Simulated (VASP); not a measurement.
# SnI (P-3m1) in VASP: a series of runs

Runs on SnI. Level: PBE. Tasks: single point, relaxation of cell and atoms.

All numbers are computed with VASP 6.6.1; they aren't measurements. Logs are shortened: lines on timing, memory, paths and dates and some standing lists are left out, and cuts for length are marked.

## Step 1: The cell of the first run

The structure is trigonal, space group P-3m1 (No. 164). The conventional cell has a = 4.354 Å, b = 4.354 Å, c = 9.637 Å, α = 90.00°, β = 90.00°, γ = 120.00°. Within 4.0 Å of Sn (site symmetry 3m) lie 3 Sn at 3.07 Å and 4 I at 3.25 to 3.82 Å. Within 4.6 Å of I (site symmetry 3m) lie 4 Sn at 3.25 to 3.82 Å and 9 I at 4.35 to 4.52 Å.

## Step 2: Single point, PBE

Input file INCAR:

```
PREC     = Accurate       # precision mode
ENCUT    = 520            # plane-wave cutoff, eV
EDIFF    = 1E-7           # SCF threshold, eV
ISMEAR   = 0              # smearing method
SIGMA    = 0.1            # smearing width, eV
LREAL    = False          # projectors in reciprocal space
LASPH    = True           # aspherical terms in the spheres
NELM     = 80             # most SCF steps
ALGO     = Normal         # electronic algorithm
ISIF     = 2              # what is computed and relaxed
LWAVE    = False          # write WAVECAR
LCHARG   = True           # write CHGCAR
GGA      = PE             # functional
LELF     = True           # ELF
LVHAR    = True         
NBANDS   = 29             # bands
```

Input file KPOINTS:

```
regular mesh
0
Gamma
  9 9 2
```

Input file POSCAR:

```
SnI
1.0
    4.3537530578      0.0000000000      0.0000000000
   -2.1768765289      3.7704607499      0.0000000000
    0.0000000000      0.0000000000      9.6371767787
Sn I
2 2
Direct
    0.6666666667      0.3333333333      0.5916639245
    0.3333333333      0.6666666667      0.4083360755
    0.6666666667      0.3333333333      0.1949287534
    0.3333333333      0.6666666667      0.8050712466
```

Potentials or basis: VASP PAW PBE potentials, release 64 (Sn_d, I).

The run is started by

```sh
cat potpaw_PBE.64/Sn_d/POTCAR potpaw_PBE.64/I/POTCAR > POTCAR
mpirun -np 1 vasp_std > vasp.out
```

OUTCAR:

```text
PREC = Accurate
   ENCUT = 520
   EDIFF = 1E-7
   ISMEAR = 0
   LREAL = False
   LASPH = True
   NELM = 80
   ISIF = 2
   GGA = PE

 ion  position               nearest neighbor table
   1  0.667  0.333  0.592-   2 3.07   2 3.07   2 3.07   4 3.25   4 3.25   4 3.25
   2  0.333  0.667  0.408-   1 3.07   1 3.07   1 3.07   3 3.25   3 3.25   3 3.25
   3  0.667  0.333  0.195-   2 3.25   2 3.25   2 3.25
   4  0.333  0.667  0.805-   1 3.25   1 3.25   1 3.25

  LATTYP: Found a hexagonal cell.
 ALAT       =     4.3537530578
 C/A-ratio  =     2.2135331634

  Lattice vectors:

 A1 = (   4.3537530578,   0.0000000000,   0.0000000000)
 A2 = (  -2.1768765289,   3.7704607499,   0.0000000000)
 A3 = (   0.0000000000,   0.0000000000,   9.6371767787)

Analysis of symmetry for initial positions (statically):
=====================================================================
 Subroutine PRICEL returns:
 Original cell was already a primitive cell.

 Routine SETGRP: Setting up the symmetry group for a
 hexagonal supercell.

 Subroutine GETGRP returns: Found 12 space group operations
 (whereof 12 operations were pure point group operations)
 out of a pool of 24 trial point group operations.

The static configuration has the point symmetry D_3d.

Analysis of symmetry for dynamics (positions and initial velocities):
=====================================================================
 Subroutine PRICEL returns:
 Original cell was already a primitive cell.

 Routine SETGRP: Setting up the symmetry group for a
 hexagonal supercell.

 Subroutine GETGRP returns: Found 12 space group operations
 (whereof 12 operations were pure point group operations)
 out of a pool of 24 trial point group operations.

The dynamic configuration has the point symmetry D_3d.

 Subroutine INISYM returns: Found 12 space group operations
 (whereof 12 operations are pure point group operations),
 and found     1 'primitive' translations

----------------------------------------------------------------------------------------

                                     Primitive cell

  volume of cell :     158.2006

  direct lattice vectors                    reciprocal lattice vectors
     4.353753058  0.000000000  0.000000000     0.229686890  0.132609788  0.000000000
    -2.176876529  3.770460750  0.000000000     0.000000000  0.265219576  0.000000000
     0.000000000  0.000000000  9.637176779     0.000000000  0.000000000  0.103764829

  length of vectors
     4.353753058  4.353753058  9.637176779     0.265219576  0.265219576  0.103764829

  position of ions in fractional coordinates (direct lattice)
     0.666666667  0.333333333  0.591663924
     0.333333333  0.666666667  0.408336076
     0.666666667  0.333333333  0.194928753
     0.333333333  0.666666667  0.805071247

  ion indices of the primitive-cell ions
   primitive index   ion index
                 1           1
                 2           2
                 3           3
                 4           4

----------------------------------------------------------------------------------------

 KPOINTS: regular mesh

Automatic generation of k-mesh.
 Grid dimensions read from file:
 generate k-points for:    9    9    2

 Generating k-lattice:

  Cartesian coordinates                     Fractional coordinates (reciprocal lattice)
     0.025520766  0.014734421  0.000000000     0.111111111  0.000000000  0.000000000
     0.000000000  0.029468842  0.000000000     0.000000000  0.111111111  0.000000000
     0.000000000  0.000000000  0.051882414     0.000000000  0.000000000  0.500000000

  Length of vectors
     0.029468842  0.029468842  0.051882414

  Shift w.r.t. Gamma in fractional coordinates (k-lattice)
     0.000000000  0.000000000  0.000000000

 Subroutine IBZKPT returns following result:
 ===========================================

 Found     24 irreducible k-points:

 Following reciprocal coordinates:
            Coordinates               Weight
  0.000000  0.000000  0.000000      1.000000
  0.111111 -0.000000  0.000000      6.000000
  0.222222 -0.000000  0.000000      6.000000
  0.333333  0.000000  0.000000      6.000000
  0.444444 -0.000000  0.000000      6.000000
  0.111111  0.111111  0.000000      6.000000
[... 16 lines left out ...]
  0.333333  0.222222  0.500000     12.000000
  0.333333  0.333333  0.500000      2.000000
   k-points           NKPTS =     24   k-points in BZ     NKDIM =     24   number of bands    NBANDS=     29
   number of dos      NEDOS =    301   number of ions     NIONS =      4
   total plane-waves  NPLWV =  73728
   dimension x,y,z NGX =    32 NGY =   32 NGZ =   72
   dimension x,y,z NGXF=    64 NGYF=   64 NGZF=  144
   ions per type =               2   2
   NGX,Y,Z   is equivalent  to a cutoff of  12.22, 12.22, 12.42 a.u.
   NGXF,Y,Z  is equivalent  to a cutoff of  24.44, 24.44, 24.84 a.u.
 SYSTEM =  unknown system
   PREC   = accura    normal or accurate (medium, high low for compatibility)
   ISTART =      0    job   : 0-new  1-cont  2-samecut
   ICHARG =      2    charge: 1-file 2-atom 10-const
   ISPIN  =      1    spin polarized calculation?
   LNONCOLLINEAR =      F non collinear calculations
   LSORBIT =      F    spin-orbit coupling
   LASPH  =      T    aspherical Exc in radial PAW
   ENCUT  =  520.0 eV  38.22 Ry    6.18 a.u.   8.10  8.10 17.92*2*pi/ulx,y,z
   NELM   =     80;   NELMIN=  2; NELMDL= -5     # of ELM steps
   EDIFF  = 0.1E-06   stopping-criterion for ELM
   LREAL  =      F    real-space projection
   EDIFFG = 0.1E-05   stopping-criterion for IOM
   NSW    =      0    number of steps for IOM
   IBRION =     -1    ionic relax: 0-MD 1-quasi-New 2-CG
   NFREE  =      0    steps in history (QN), initial steepest desc. (CG)
   ISIF   =      2    stress and relaxation
   ISYM   =      2    0-nonsym 1-usesym 2-fastsym
   POTIM  = 0.5000    time-step for ionic-motion
   TEBEG  =    0.0;   TEEND  =   0.0 temperature during run
   PSTRESS=    0.0 pullay stress
   NELECT =      42.0000    total number of electrons
   NUPDOWN=      -1.0000    fix difference up-down
   EMIN   =  10.00;   EMAX   =-10.00  energy-range for DOS
   EFERMI =   0.00;   METHOD = LEGACY
   ISMEAR =     0;   SIGMA  =   0.10  broadening in eV -4-tet -1-fermi 0-gaus
   EFERMI_NEDOS =   21; number of points for ismear=-14 and -15
   IALGO  =     38    algorithm
   IMIX   =      4    mixing-type and parameters
     AMIX     =   0.40;   BMIX     =  1.00
     AMIX_MAG =   1.60;   BMIX_MAG =  1.00
  volume/ion in A,a.u.               =      39.55       266.90
  Fermi-wavevector in a.u.,A,eV,Ry     =   1.052176  1.988325 15.062674  1.107075
  Thomas-Fermi vector in A             =   2.187249
   LORBIT       =      0    0 simple, 1 ext, 2 COOP (PROOUT), +10 PAW based schemes
   GGA     = PE    functional components
   LHFCALC =     F    Hartree Fock is set to
   AEXX    =    0.0000 exact exchange contribution
   IVDW    =     0    specifies the selected vdW correction
   LEPSILON=     F    determine dielectric tensor
   LRPA    =     F    only Hartree local field effects (RPA)
 non-spin polarized calculation
 Gauss-broadening in eV      SIGMA  =   0.10
  energy-cutoff  :      520.00
  volume of cell :      158.20
 maximum number of plane-waves:      4292
   NGX = 17   NGY = 17   NGZ = 35

 number of electron      42.0000007 magnetization

 Free energy of the ion-electron system (eV)
  ---------------------------------------------------
  ext. energy  EPLUGINS =         0.00000000
  ---------------------------------------------------
  free energy    TOTEN  =       -11.03946785 eV

  energy without entropy =      -11.02419536  energy(sigma->0) =      -11.03183161

 E-fermi :   4.4747     XC(G=0):  -8.3075

 val. band max:        4.4580693604   @ k =   0.1111   0.1111   0.0000
 cond. band min:       4.4778314076   @ k =   0.4444   0.1111   0.0000
 fundamental gap:      0.0197620472
 Fermi energy:         4.4747489515

 k-point     1 :       0.0000    0.0000    0.0000
  band No.  band energies     occupation
      1     -17.6762      2.00000
      2     -17.6762      2.00000
      3     -17.6257      2.00000
      4     -17.5747      2.00000
      5     -17.5747      2.00000
      6     -17.5195      2.00000
[... 21 lines left out ...]
     28       9.9399      0.00000
     29      10.6480      0.00000

 k-point     2 :       0.1111   -0.0000    0.0000
  band No.  band energies     occupation
      1     -17.6755      2.00000
      2     -17.6703      2.00000
      3     -17.6230      2.00000
      4     -17.5755      2.00000
      5     -17.5708      2.00000
      6     -17.5199      2.00000
[... 21 lines left out ...]
     28       9.8016      0.00000
     29      10.3745      0.00000

 k-point     3 :       0.2222   -0.0000    0.0000
  band No.  band energies     occupation
      1     -17.6735      2.00000
      2     -17.6533      2.00000
      3     -17.6164      2.00000
      4     -17.5760      2.00000
      5     -17.5598      2.00000
      6     -17.5218      2.00000
[... 21 lines left out ...]
     28       9.8425      0.00000
     29      10.1774      0.00000

 k-point     4 :       0.3333    0.0000    0.0000
  band No.  band energies     occupation
      1     -17.6714      2.00000
      2     -17.6296      2.00000
      3     -17.6088      2.00000
      4     -17.5719      2.00000
      5     -17.5434      2.00000
      6     -17.5268      2.00000
[... 597 lines left out ...]
     28      10.0846      0.00000
     29      10.6513      0.00000

 k-point    23 :       0.3333    0.2222    0.5000
  band No.  band energies     occupation
      1     -17.6700      2.00000
      2     -17.6014      2.00000
      3     -17.5807      2.00000
      4     -17.5761      2.00000
      5     -17.5394      2.00000
      6     -17.5316      2.00000
[... 21 lines left out ...]
     28      10.5810      0.00000
     29      10.8366      0.00000

 k-point    24 :       0.3333    0.3333    0.5000
  band No.  band energies     occupation
      1     -17.6699      2.00000
      2     -17.5868      2.00000
      3     -17.5868      2.00000
      4     -17.5571      2.00000
      5     -17.5571      2.00000
      6     -17.5420      2.00000
[... 21 lines left out ...]
     28      10.6886      0.00000
     29      10.9166      0.00000

------------------------ aborting loop because EDIFF is reached ----------------------------------------

  FORCE on cell =-STRESS in cart. coord.  units (eV):
  Direction    XX          YY          ZZ          XY          YZ          ZX
  --------------------------------------------------------------------------------------
  -------------------------------------------------------------------------------------
  Total        0.3227126      0.3227126     -0.0784725      0.0000000      0.0000000      0.0000000
  in kB        3.2682737      3.2682737     -0.7947310      0.0000000      0.0000000      0.0000000
  external PRESSURE =       1.9139388 kB  Pullay stress =       0.0000000 kB

 VOLUME and BASIS-vectors are now :
 -----------------------------------------------------------------------------
  energy-cutoff  :      520.00
  volume of cell :      158.20
      direct lattice vectors                 reciprocal lattice vectors
     4.353753058  0.000000000  0.000000000     0.229686890  0.132609788  0.000000000
    -2.176876529  3.770460750  0.000000000     0.000000000  0.265219576  0.000000000
     0.000000000  0.000000000  9.637176779     0.000000000  0.000000000  0.103764829

 POSITION                                       TOTAL-FORCE (eV/Angst)
 -----------------------------------------------------------------------------------
      2.17688      1.25682      5.70197         0.000000      0.000000     -0.004172
     -0.00000      2.51364      3.93521        -0.000000     -0.000000      0.004172
      2.17688      1.25682      1.87856         0.000000     -0.000000      0.003092
     -0.00000      2.51364      7.75861        -0.000000      0.000000     -0.003092
 -----------------------------------------------------------------------------------
    total drift:                                0.000000     -0.000000      0.000000

  FREE ENERGIE OF THE ION-ELECTRON SYSTEM (eV)
  ---------------------------------------------------
  free  energy   TOTEN  =       -11.0394678522 eV

  energy  without entropy=      -11.0241953595  energy(sigma->0) =      -11.03183161
```

Run time: 46 s. Hardware: 1 thread of Intel Xeon 6975P-C (Granite Rapids), shared host; peak memory 0.3 GiB.

Results:

```
Free energy            : -11.0395 eV
Pressure               : 0.2 GPa
Largest force          : 0.004 eV/Å
Band gap on the k mesh : zero (bands 21 and 22 overlap by 0.83 eV)
```

Forces in eV/Å, atoms in the order of the input:
```
Sn   0.000  0.000 -0.004
Sn   0.000  0.000  0.004
I    0.000  0.000  0.003
I    0.000  0.000 -0.003
```

Stress tensor (GPa, compression positive):
```
 0.33  0.00  0.00
 0.00  0.33  0.00
 0.00  0.00 -0.08
```

Caveat: spin-orbit coupling is left out, which moves the levels of the heavy elements; this functional lacks dispersion, which binds layers or chains, so the pressure and a relaxed spacing across them are unreliable.

## Step 3: Relaxation of cell and atoms, PBE

This run uses another cell than the first one, of 20.12 Å³/atom.

Input file INCAR:

```
SYSTEM = SnI
ALGO = Normal
EDIFF = 1E-7
EDIFFG = -0.05
ENCUT = 600
GGA = PE
IBRION = 2
ISIF = 3
ISMEAR = 0
LASPH = .True.
LCHARG = .False.
LREAL = .False.
LWAVE = .False.
NELM = 60
NSW = 100
PREC = Accurate
SIGMA = 0.1
```

Input file KPOINTS:

```
k-points
0
Gamma
  9 9 2
  0 0 0
```

Input file POSCAR:

```
SnI
1.0
    3.1916600000      0.0000000000      0.0000000000
   -1.5958300000      2.7640600000      0.0000000000
    0.0000000000      0.0000000000      9.1234900000
Sn I
2 2
Direct
    0.6666666700      0.3333333300      0.6311251900
    0.3333333300      0.6666666700      0.3688748100
    0.6666666700      0.3333333300      0.1809483000
    0.3333333300      0.6666666700      0.8190517000
```

Potentials or basis: VASP PAW PBE potentials, release 64 (Sn_d, I).

The run is started by

```sh
cat potpaw_PBE.64/Sn_d/POTCAR potpaw_PBE.64/I/POTCAR > POTCAR
mpirun -np 1 vasp_std > vasp.out
```

Wall time 18 min (1 thread of Intel Xeon 6975P-C (Granite Rapids), shared host); peak memory 0.27 GiB.

The run converged. Its results:

```yaml
Free_energy: -11.0096 eV
Relaxed_volume: 38.62 Å³/atom
Relaxed_cell: a = 4.405 Å, b = 4.405 Å, c = 9.192 Å, α = 90.00°, β = 90.00°, γ = 120.00°
Space_group_after_relaxing_to_0.1_Å: P-3m1 (No. 164)
Energy_gained_by_relaxing: 2533.6 meV/atom
Ionic_steps: 45
Pressure_after_relaxing: -0.1 GPa
Largest_force_after_relaxing: 0.037 eV/Å
Band_gap_on_the_k_mesh: zero (bands 21 and 22 overlap by 0.88 eV)
```

Forces on the atoms (eV/Å):
```
Sn   0.000  0.000 -0.006
Sn   0.000  0.000  0.006
I    0.000  0.000  0.037
I    0.000  0.000 -0.037
```

Stress tensor (GPa, compression positive):
```
-0.19  0.00  0.00
 0.00 -0.19  0.00
 0.00  0.00  0.13
```

Step by step:
| step | energy change (eV) | largest force (eV/Å) | pressure (GPa) | volume (Å³) |
| --- | --- | --- | --- | --- |
| 1 | 0.0000 | 10.4991 | 77.55 | 80.49 |
| 3 | -6.6270 | 0.3615 | -3.86 | 233.23 |
| 5 | -9.2716 | 1.0123 | -0.83 | 136.38 |
| 7 | -9.3188 | 1.1078 | 0.62 | 130.26 |
| 9 | -9.4578 | 0.8960 | 0.08 | 132.48 |
| 11 | -9.6828 | 0.4555 | -2.52 | 169.26 |
| 13 | -9.8493 | 0.3837 | -1.72 | 155.91 |
| 15 | -9.8868 | 0.2228 | -0.94 | 152.86 |
| 17 | -9.9283 | 0.1861 | 0.38 | 142.63 |
| 19 | -9.9596 | 0.1511 | 0.20 | 142.31 |
| 21 | -9.9901 | 0.2344 | 0.29 | 142.14 |
| 23 | -10.0492 | 0.4130 | 1.44 | 144.33 |
| 25 | -10.0566 | 0.3763 | 1.14 | 144.23 |
| 27 | -10.0646 | 0.3829 | 1.08 | 145.61 |
| 29 | -10.0784 | 0.3354 | 0.58 | 148.56 |
| 31 | -10.0829 | 0.3235 | -1.15 | 156.03 |
| 33 | -10.1053 | 0.1936 | -0.34 | 151.99 |
| 35 | -10.1107 | 0.1739 | 0.41 | 147.54 |
| 37 | -10.1201 | 0.1238 | 0.11 | 149.51 |
| 39 | -10.1235 | 0.1170 | 0.71 | 149.96 |
| 41 | -10.1286 | 0.0513 | 0.36 | 150.38 |
| 43 | -10.1331 | 0.0478 | -0.24 | 155.89 |
| 45 | -10.1346 | 0.0369 | -0.08 | 154.49 |

Final structure:
```
Sn I
1.0
     4.40535    0.00000    0.00000
    -2.20267    3.81515    0.00000
     0.00000    0.00000    9.19184
Sn I
2 2
Direct
  0.66667 0.33333 0.59352
  0.33333 0.66667 0.40648
  0.66667 0.33333 0.18291
  0.33333 0.66667 0.81709
```

Levels at points of the mesh, in eV from the Fermi level:
```csv
k point,band 18,band 19,band 20,band 21,band 22,band 23,band 24,band 25
"(0.00, 0.00, 0.00)",-1.99,-1.99,-1.44,0.42,0.57,0.57,2.47,2.47
"(0.00, 0.00, 0.50)",-2.15,-2.15,-1.99,0.60,0.60,0.65,2.49,2.49
```

Caveat: the volume moved by over 15 % at a fixed basis, so the end points are rough; spin-orbit coupling is left out, which moves the levels of the heavy elements; this functional lacks dispersion, which binds layers or chains, so the pressure and a relaxed spacing across them are unreliable; the relaxation stopped at a loose force limit of 0.05 eV/Å, so its end isn't a converged minimum.

The gap in the log of VASP goes by the Fermi energy; the results here count the filled bands.